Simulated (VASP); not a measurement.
Output of a VASP run:

### OUTCAR
```
 ion  position               nearest neighbor table
   1  0.657  0.343  0.001-   4 2.58   6 2.58   4 3.47   4 3.47   6 3.47   6 3.47
   2  0.343  0.657  0.501-   3 2.58   5 2.58   3 3.47   3 3.47   5 3.47   5 3.47
   3  0.603  0.397  0.631-   2 2.58   2 3.47   2 3.47
   4  0.397  0.603  0.131-   1 2.58   1 3.47   1 3.47
   5  0.085  0.915  0.371-   2 2.58   2 3.47   2 3.47
   6  0.915  0.085  0.871-   1 2.58   1 3.47   1 3.47
  LATTYP: Found a base centered orthorhombic cell.
 ALAT       =     4.8344720000
 B/A-ratio  =     1.5009155085
 C/A-ratio  =     2.8185489543
 Subroutine PRICEL returns:
 Original cell was already a primitive cell.
 Subroutine GETGRP returns: Found  4 space group operations
The static configuration has the point symmetry C_1h.
 The point group associated with its full space group is C_2v.
The dynamic configuration has the point symmetry C_1h.
 Subroutine INISYM returns: Found  4 space group operations
 Subroutine IBZKPT returns following result:
 Found      7 irreducible k-points:

 Following reciprocal coordinates:
            Coordinates               Weight
  0.000000  0.000000  0.000000      1.000000
  0.250000  0.000000  0.000000      4.000000
  0.500000  0.000000  0.000000      2.000000
  0.250000  0.250000  0.000000      2.000000
  0.500000  0.250000  0.000000      4.000000
 -0.250000  0.250000  0.000000      2.000000
  0.500000  0.500000  0.000000      1.000000
   k-points           NKPTS =      7   k-points in BZ     NKDIM =      7   number of bands    NBANDS=     31
   number of dos      NEDOS =    301   number of ions     NIONS =      6
   total plane-waves  NPLWV =  62720
   dimension x,y,z NGX =    28 NGY =   28 NGZ =   80
   dimension x,y,z NGXF=    56 NGYF=   56 NGZF=  160
   ions per type =               2   4
   PREC   = accura    normal or accurate (medium, high low for compatibility)
   ISTART =      0    job   : 0-new  1-cont  2-samecut
   ICHARG =      2    charge: 1-file 2-atom 10-const
   ISPIN  =      1    spin polarized calculation?
   LNONCOLLINEAR =      F non collinear calculations
   LSORBIT =      F    spin-orbit coupling
   INIWAV =      1    electr: 0-lowe 1-rand  2-diag
   ENCUT  =  300.0 eV  22.05 Ry    4.70 a.u.   6.16  6.16 19.24*2*pi/ulx,y,z
   NELM   =    100;   NELMIN=  2; NELMDL= -5     # of ELM steps
   EDIFF  = 0.1E-05   stopping-criterion for ELM
   LREAL  =      F    real-space projection
   NLSPLINE    = F    spline interpolate recip. space projectors
   LMAXMIX     =    6 max onsite mixed and CHGCAR
   VOSKOWN=      0    Vosko Wilk Nusair interpolation
   EDIFFG = 0.1E-04   stopping-criterion for IOM
   NSW    =      0    number of steps for IOM
   NBLOCK =      1;   KBLOCK =      1    inner block; outer block
   IBRION =     -1    ionic relax: 0-MD 1-quasi-New 2-CG
   NFREE  =      0    steps in history (QN), initial steepest desc. (CG)
   ISIF   =      2    stress and relaxation
   ISYM   =      2    0-nonsym 1-usesym 2-fastsym
   TEIN   =    0.0    initial temperature
   TEBEG  =    0.0;   TEEND  =   0.0 temperature during run
   SMASS  =  -3.00    Nose mass-parameter (am)
   PSTRESS=    0.0 pullay stress
   NELECT =      52.0000    total number of electrons
   EFERMI =   0.00;   METHOD = LEGACY
   ISMEAR =     0;   SIGMA  =   0.01  broadening in eV -4-tet -1-fermi 0-gaus
   IALGO  =     38    algorithm
   LDIAG  =      T    sub-space diagonalisation (order eigenvalues)
   IMIX   =      4    mixing-type and parameters
     AMIX     =   0.40;   BMIX     =  1.00
     AMIX_MAG =   1.60;   BMIX_MAG =  1.00
     AMIN     =   0.10
   GGA     = PS    functional components
   VOSKOWN =     0    Vosko Wilk Nusair interpolation
   LHFCALC =     F    Hartree Fock is set to
   LHFONE  =     F    Hartree Fock one center treatment
   AEXX    =    0.0000 exact exchange contribution
   IVDW    =     0    specifies the selected vdW correction
   LEPSILON=     F    determine dielectric tensor
   LRPA    =     F    only Hartree local field effects (RPA)
  energy-cutoff  :      300.00
  volume of cell :      239.00
...
```

**OSZICAR**
```
       N       E                     dE             d eps       ncg     rms          rms(c)
DAV:   1     0.266993823931E+03    0.26699E+03   -0.16083E+04   434   0.908E+02
DAV:   2     0.607749665929E+01   -0.26092E+03   -0.25415E+03   545   0.237E+02
DAV:   3    -0.101399115505E+02   -0.16217E+02   -0.16168E+02   497   0.613E+01
DAV:   4    -0.104446981249E+02   -0.30479E+00   -0.30464E+00   539   0.852E+00
DAV:   5    -0.104474048401E+02   -0.27067E-02   -0.27046E-02   525   0.900E-01    0.125E+01
DAV:   6    -0.960529802241E+01    0.84211E+00   -0.20009E+00   474   0.139E+01    0.103E+01
DAV:   7    -0.955093878383E+01    0.54359E-01   -0.89383E-01   504   0.475E+00    0.384E+00
DAV:   8    -0.954150373089E+01    0.94351E-02   -0.14933E-01   497   0.336E+00    0.123E+00
DAV:   9    -0.954149369456E+01    0.10036E-04   -0.16555E-02   511   0.121E+00    0.460E-01
DAV:  10    -0.954093470148E+01    0.55899E-03   -0.26536E-03   490   0.445E-01    0.126E-01
DAV:  11    -0.954095398902E+01   -0.19288E-04   -0.90808E-04   534   0.209E-01    0.671E-02
DAV:  12    -0.954093836849E+01    0.15621E-04   -0.10964E-04   512   0.930E-02    0.376E-02
DAV:  13    -0.954095312098E+01   -0.14752E-04   -0.61413E-05   511   0.366E-02    0.641E-02
DAV:  14    -0.954094870411E+01    0.44169E-05   -0.19402E-05   504   0.334E-02    0.195E-02
DAV:  15    -0.954094871672E+01   -0.12615E-07   -0.26768E-06   478   0.689E-03
   1 F= -.95409487E+01 E0= -.95409487E+01  d E =-.800728E-41
```

**OUTCAR**
```
------------------------ aborting loop because EDIFF is reached ----------------------------------------
  FORCE on cell =-STRESS in cart. coord.  units (eV):
  Direction    XX          YY          ZZ          XY          YZ          ZX
  --------------------------------------------------------------------------------------
  Total        0.2069649      3.4106552      2.8393792      0.0000000      0.0000000      0.0000000
  in kB        1.3874214     22.8638528     19.0342164      0.0000000      0.0000000      0.0000000
  external PRESSURE =      14.4284969 kB  Pullay stress =       0.0000000 kB
  volume of cell :      239.00
      direct lattice vectors                 reciprocal lattice vectors
     2.417236000 -3.628067000  0.000000000     0.206847821 -0.137814434  0.000000000
     2.417236000  3.628067000  0.000000000     0.206847821  0.137814434  0.000000000
     0.000000000  0.000000000 13.626196000     0.000000000  0.000000000  0.073388053
 POSITION                                       TOTAL-FORCE (eV/Angst)
 -----------------------------------------------------------------------------------
      2.41724     -1.13566      0.01703         0.000000      0.000690     -0.000359
      2.41724      1.13566      6.83013         0.000000     -0.000690     -0.000359
      2.41724     -0.74484      8.59949         0.000000     -0.410748      0.442086
      2.41724      0.74484      1.78639         0.000000      0.410748      0.442086
      2.41724      3.01151      5.05450         0.000000      0.409221     -0.441728
      2.41724     -3.01151     11.86760         0.000000     -0.409221     -0.441728
 -----------------------------------------------------------------------------------
    total drift:                                0.000000      0.000000     -0.000676
  FREE ENERGIE OF THE ION-ELECTRON SYSTEM (eV)
  ---------------------------------------------------
  free  energy   TOTEN  =        -9.5409487167 eV

  energy  without entropy=       -9.5409487167  energy(sigma->0) =       -9.54094872
```
(Selected blocks of OUTCAR.)

**POSCAR**
```
HgI2
1
    2.4172360000    -3.6280670000     0.0000000000
    2.4172360000     3.6280670000     0.0000000000
    0.0000000000     0.0000000000    13.6261960000
Hg I
2 4
Direct
  0.6565100000   0.3434900000   0.0012500000
  0.3434900000   0.6565100000   0.5012500000
  0.6026500000   0.3973500000   0.6311000000
  0.3973500000   0.6026500000   0.1311000000
  0.0849700000   0.9150300000   0.3709400000
  0.9150300000   0.0849700000   0.8709400000
```

Task: Reconstruct the remaining input files.

Result: This is not unique; one that fits is the input of the run itself, PBEsol GGA, plane waves, VASP's PBE PAW potentials (set 64).

### KPOINTS
```
Automatic mesh
0
Gamma
4 4 1
0 0 0
```

### INCAR
```
SYSTEM  =  HgI2
NELM  =  100
ENCUT  =  300
ISMEAR  =  0   # Gaussian
LCHARG  =  F
SIGMA  =  0.01   # width (eV)
EDIFF  =  1E-6   # SCF stop (eV)
LWAVE  =  F
LREAL  =  F   # projection in real space or not
PREC  =  Accurate
ALGO  =  Normal
ISIF  =  2
GGA  =  PS   # PBEsol
LMAXMIX  =  6
LASPH  =  T   # aspherical one-centre terms
```

POTCAR, in this order: Hg I (PBE.64 set). Program: vasp_std.

The structure comes from a computed database's HgI2 entry (Cmc2_1); how it stands against other phases isn't given here. The cell was not relaxed at this level, and its volume differs by -5.9 % from the start's. The k-mesh is coarse (spacing up to 0.46 per Å, 2π included), so the numbers may not be converged in it.
